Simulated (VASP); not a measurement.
# CH₃Cl: constrained molecular dynamics

CH₃Cl, molecule in box, 5 atoms in the cell. PBE, constrained or biased molecular dynamics; PAW potentials C, Cl, H (PBE set).

Held coordinates: R 1 4.

## Input

INCAR:
```
PREC = Normal ; EDIFF = 1E-5
LREAL = F ; ALGO = Normal
NELMIN = 4 ; ISYM = 0
LWAVE = F ; LCHARG = F
IBRION = 0 ; ISIF = 2
TEBEG = 300 ; POTIM = 1.0
RANDOM_SEED = 955083 0 0 ; ENCUT = 400
ISMEAR = 0 ; SIGMA = 0.02
MDALGO = 2 ; SMASS = 0
LBLUEOUT = T ; NSW = 40
```

KPOINTS:
```
k-points
0
Gamma
  1 1 1
```

ICONST:
```
R 1 4 0
R 1 5 7
A 4 1 5 7
M 1 4 5 7
P 1 4 1 5 7
W 1 4 1.31 9 14 7
cX 1 7
X 4 7
```

POSCAR:
```
H3CCl
1.0
    8.5000000000      0.0000000000      0.0000000000
    0.0000000000      8.0000000000      0.0000000000
    0.0000000000      0.0000000000      8.0000000000
C Cl H
1 1 3
Direct
    0.4511058800      0.4822312500      0.4986250000
    0.6382000000      0.4446312500      0.4081500000
    0.4318235300      0.3915562500      0.5978000000
    0.3618000000      0.4688437500      0.4022000000
    0.4495882300      0.6084437500      0.5491000000
```

Commands:
```
cat potpaw_PBE.64/C/POTCAR potpaw_PBE.64/Cl/POTCAR potpaw_PBE.64/H/POTCAR > POTCAR
mpirun -np 1 vasp_gam > vasp.out
```

## Result

- Mean force dA/dxi (eV per unit): -0.30

The thermostat is set to 300 K; after its first fifth the run averages 352 K.

The constraints are off by 3.5e-06 at most, with SHAKETOL = 1e-05.

ICONST:
```
R 1 4 0
R 1 5 7
A 4 1 5 7
M 1 4 5 7
P 1 4 1 5 7
W 1 4 1.31 9 14 7
cX 1 7
X 4 7
```

REPORT:
```
MDALGO =   2
               SCALING =       0
                 CNEXP =     9.000   14.000
           EQUI_REGIME =      0
          SHAKEMAXITER =      1000
              SHAKETOL =   0.100000E-04
          SHAKETOLSOFT =   0.100000E-04
              SHAKESCA =    2.00000000
           RANDOM_SEED =            955083                0                0

   original number of atomic DOF:         12
   number of independent constraints:      1
   number of active DOF:                  11

========================================
         MD step No.       1
========================================

  Atomic velocities initialized by STEP_tb

  >Monit_coord
   mc> R          1.08753
   mc> A          1.92465
   mc> M          0.62165
   mc> P          1.00002
   mc> W          0.87750
   mc> cX         3.83440
   mc> X          0.36180

  SHAKE converged in   13 steps

  >Const_coord
   cc> R    1.08755   1.08755  0.282376E-05

  >Blue_moon
        lambda        |z|^(-1/2)    GkT           |z|^(-1/2)*(lambda+GkT)
   b_m> -0.110673E+01  0.960803E+00  0.245942E-14 -0.106335E+01

  >Energies
                    E_tot             E_pot             E_kin               EPS                ES
[... 57 lines left out ...]
   mc> M          0.58936
   mc> P          0.98859
   mc> W          0.87750
   mc> cX         3.79487
   mc> X          0.37387

  SHAKE converged in   11 steps

  >Const_coord
   cc> R    1.08755   1.08755  0.295045E-05

  >Blue_moon
        lambda        |z|^(-1/2)    GkT           |z|^(-1/2)*(lambda+GkT)
   b_m> -0.288788E+00  0.960803E+00  0.915567E-14 -0.277468E+00

  >Energies
                    E_tot             E_pot             E_kin               EPS                ES
   e_b>   -0.22258314E+02   -0.22317914E+02    0.82964940E-01    0.30307464E-01   -0.52799732E-01

  >Temperature
               T_sim     T_inst
   tmprt>    300.000    175.048

  >Thermostat:
           s(n+1) sdot(n+1)      s(n)   sdot(n)        Qs
   s_b>  -0.13949   0.04325  -0.18567   0.04910   0.00336

           RANDOM_SEED =            955083               30                0
```

Limits: the run is only 0.04 ps long, so its averages are rough.

VASP 6.6.1 took 86 s on 1 core (Intel Xeon Platinum 8259CL @ 2.50GHz (Skylake/Cascade Lake)), a shared host.
